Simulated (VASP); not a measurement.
VASP runs on MnAs (NiAs type) share one base input (PBE GGA, plane waves, VASP's PBE PAW potentials (set 64)) and change the settings named in each case.

### POSCAR
```
MnAs
3.6744410
  0.5190569123  -0.8547395373   0.0000000000
  0.5190569123   0.8547395373   0.0000000000
  0.0000000000   0.0000000000   1.5668750702
Mn As
2 2
Cart
  0.0000000000   0.0000000000   0.7834375351
  0.0000000000   0.0000000000   0.0000000000
  0.5190569123   0.2849137489   0.3917187676
  0.5466645114  -0.2849137489   1.1751563027
```

**KPOINTS**
```
Automatic
0
G
  9 9 5
```

**INCAR**
```
# general
SYSTEM   =  MnAs
PREC     =  Accurate
ENCUT    =  400
LREAL    =  .FALSE.
LASPH    =  .TRUE.

# electronic loop
EDIFF    =  1E-6
NELM     =  100
ALGO     =  Normal
LMAXMIX  =  4

# smearing
ISMEAR   =  1
SIGMA    =  0.1

# functional
GGA      =  PE

# spin
ISPIN    =  2
MAGMOM   =  3.6 3.6 0.0 0.0

# ions
ISIF     =  2

# output
LWAVE    =  .FALSE.
LCHARG   =  .FALSE.
LORBIT   =  10
```

POTCAR, in this order: Mn_pv As (PBE.64 set). Program: vasp_std.

```csv
change,E(σ→0) (eV/atom),pressure (GPa),largest force (eV/Å),moment (μB),−TS (eV)
base run,-7.0329,-4.69,0.573,6.34,0.0010
"LDAU = .TRUE., LDAUJ = 0 0, LDAUL = 2 -1, LDAUTYPE = 2, LDAUU = 1.0 0",-6.7040,0.58,0.622,7.07,0.0018
"LDAU = .TRUE., LDAUJ = 0 0, LDAUL = 2 -1, LDAUTYPE = 2, LDAUU = 2.0 0",-6.4184,4.31,0.656,7.44,-0.0004
"LDAU = .TRUE., LDAUJ = 0 0, LDAUL = 2 -1, LDAUTYPE = 2, LDAUU = 3.0 0",-6.1748,8.35,0.688,7.81,0.0005
"LDAU = .TRUE., LDAUJ = 0 0, LDAUL = 2 -1, LDAUTYPE = 2, LDAUU = 4.0 0",-5.9596,11.07,0.716,7.96,0.0000
"LDAU = .TRUE., LDAUJ = 0 0, LDAUL = 2 -1, LDAUTYPE = 2, LDAUU = 5.0 0",-5.7662,13.26,0.738,8.04,-0.0002
"LDAU = .TRUE., LDAUJ = 0 0, LDAUL = 2 -1, LDAUTYPE = 2, LDAUU = 6.0 0",-5.5894,15.00,0.756,8.06,0.0000
"LDAU = .TRUE., LDAUJ = 0 0, LDAUL = 2 -1, LDAUTYPE = 2, LDAUU = 8.0 0",-5.2765,18.22,0.800,8.12,-0.0001
"LDAU = .TRUE., LDAUJ = 0 0, LDAUL = 2 -1, LDAUTYPE = 2, LDAUU = 5.0 0, LMAXMIX = 2",-5.7662,13.25,0.738,8.04,-0.0002
```
 Energies of different potentials or functionals have different zeros. The moments were started parallel, and other spin orders were not tried in this run.

Left out are runs that ran out of time, are held back, or changed the cell or the kind of run, fixed moments of cells without a moment, rows past the twelfth, gaps on odd meshes, pressures of charged cells and columns that move by less than the noise.

The compound is MnAs in the NiAs type structure. The cell was not relaxed at this level, it is distorted from the ideal structure.
